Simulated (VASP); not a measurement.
# PF₃: excited state by fixed occupations

PF₃, molecule in box, 4 atoms in the cell. PBE, excited states by fixed occupations; PAW potentials F, P (PBE set).

Electron moved: highest filled to lowest empty level; Vacuum (Å): 12.

## Input

INCAR.step1:
```
  ALGO = Normal
  EDIFF = 1E-6
  ENCUT = 650
  GGA = PE
  ISMEAR = 0
  ISPIN = 2
  ISYM = 0
  LASPH = True
  LCHARG = False
  LMAXMIX = 4
  LORBIT = 11
  LREAL = False
  LWAVE = True
  MAGMOM = 4*0
  NBANDS = 21
  NELM = 200
  NUPDOWN = 0
  PREC = Accurate
  SIGMA = 0.01
```

INCAR.step2:
```
  ALGO = Damped
  EDIFF = 1E-6
  ENCUT = 650
  FERDO = 12*1 1*0 1*1 10*0
  FERWE = 13*1 11*0
  GGA = PE
  ISMEAR = -2
  ISPIN = 2
  ISTART = 1
  ISYM = 0
  LASPH = True
  LCHARG = False
  LDIAG = False
  LMAXMIX = 4
  LORBIT = 11
  LREAL = False
  LWAVE = False
  MAGMOM = 4*0
  NBANDS = 24
  NELM = 300
  PREC = Accurate
  SIGMA = 0.01
  TIME = 0.4
```

INCAR.step3, as INCAR.step2 but for:
```
- FERDO = 12*1 1*0 1*1 10*0
- FERWE = 13*1 11*0
+ FERDO = 12*1 12*0
+ FERWE = 14*1 10*0
```

KPOINTS:
```
k-points
0
Gamma
  1 1 1
```

POSCAR:
```
PF3
1.0
   13.8960000000      0.0000000000      0.0000000000
    0.0000000000     14.0420000000      0.0000000000
    0.0000000000      0.0000000000     14.2050000000
F P
3 1
Direct
    0.5682303900      0.4403526600      0.5564785800
    0.4317696100      0.4379811600      0.4571157100
    0.5459654800      0.5620188400      0.4435214200
    0.4867770600      0.5099881100      0.5225315900
```

Commands (each step's output is kept before the next begins):
```
cat potpaw_PBE.64/F/POTCAR potpaw_PBE.64/P/POTCAR > POTCAR
cp INCAR.step1 INCAR
mpirun -np 4 vasp_gam > vasp.out
cp WAVECAR WAVECAR.0
cp INCAR.step2 INCAR
mpirun -np 4 vasp_gam > vasp.out
cp WAVECAR.0 WAVECAR
cp INCAR.step3 INCAR
mpirun -np 4 vasp_gam > vasp.out
```

## Result

- Vertical excitation (eV): 6.21
- Triplet (eV): 5.58
- Singlet after spin purification (eV): 6.84

Limits: The excited determinant mixes singlet and triplet.

VASP 6.6.1 took 786 s on 4 cores (Intel Xeon Platinum 8488C (Sapphire Rapids)), a shared host.
